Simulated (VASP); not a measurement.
## From an unnamed-code input to VASP: KH (strained CsCl)

Unnamed-code input

```yaml
crystal:
  lattice:
    - [3.3405239173, 0.0, 0.0]
    - [0.0, 3.3405239173, 0.0]
    - [0.0, 0.0, 3.3405239173]
  atoms:
    - { symbol: K, position: [0.0, 0.0, 0.0] }
    - { symbol: H, position: [0.5, 0.5, 0.5] }
kpoints:
  mp_grid: { grid: [8, 8, 8] }
  band_path:
    path:
      - [0.0, 0.0, 0.0]
      - [0.0, 0.5, 0.0]
      - [0.5, 0.5, 0.0]
      - [0.5, 0.5, 0.5]
      - [0.0, 0.0, 0.5]
    npoints: 1
hamiltonian:
  xc: pbe
scf:
  occupations: { method: fermi_dirac, width: 0.02 }
  n_extra_bands: 4
output:
  forces: true
  stress: true
  eigenvalues: true
```

Write VASP inputs for this cell and level of theory.



INCAR

```
IBRION = -1
NSW = 0
NELM = 120
GGA = PE
ENCUT = 520
LWAVE = .FALSE.
SIGMA = 0.02
LREAL = .FALSE.
ISIF = 2
LCHARG = .FALSE.
NBANDS = 12
LASPH = .TRUE.
EDIFF = 1E-7
PREC = Accurate
ISMEAR = -1
```

KPOINTS

```
KPOINTS created by Atomic Simulation Environment
0
Gamma
8 8 8
0 0 0
```

KPOINTS_OPT

```
special points
5
Reciprocal
0.0000000000 0.0000000000 0.0000000000 1
0.0000000000 0.5000000000 0.0000000000 1
0.5000000000 0.5000000000 0.0000000000 1
0.5000000000 0.5000000000 0.5000000000 1
0.0000000000 0.0000000000 0.5000000000 1
```

POSCAR

```
K  H
 1.0000000000000000
     3.3405239173000001    0.0000000000000000    0.0000000000000000
     0.0000000000000000    3.3405239173000001    0.0000000000000000
     0.0000000000000000    0.0000000000000000    3.3405239173000001
 K   H
   1   1
Cartesian
  0.0000000000000000  0.0000000000000000  0.0000000000000000
  1.6702619586500000  1.6702619586500000  1.6702619586500000
```

VASP ran with the recommended PBE PAW datasets (10 valence electrons in the cell). Other inputs would serve too.

```csv
,unnamed code,VASP
gap between bands v and c,2.28 eV,2.27 eV
least direct gap,3.63 eV,3.62 eV
pressure,1.1 GPa,1.1 GPa
```

Each program uses its own PAW datasets. VASP's cell holds 10 valence electrons and the unnamed code's 10. The unnamed code's stress includes a Pulay correction; VASP's doesn't.

Timing: the PBE single point behind this (2 atoms in its input) took 18 s of wall time on one MPI rank of Intel Xeon Platinum 8488C. Launch command: `mpirun -np 1 vasp_std`. The host was shared with other jobs, which can slow a run.
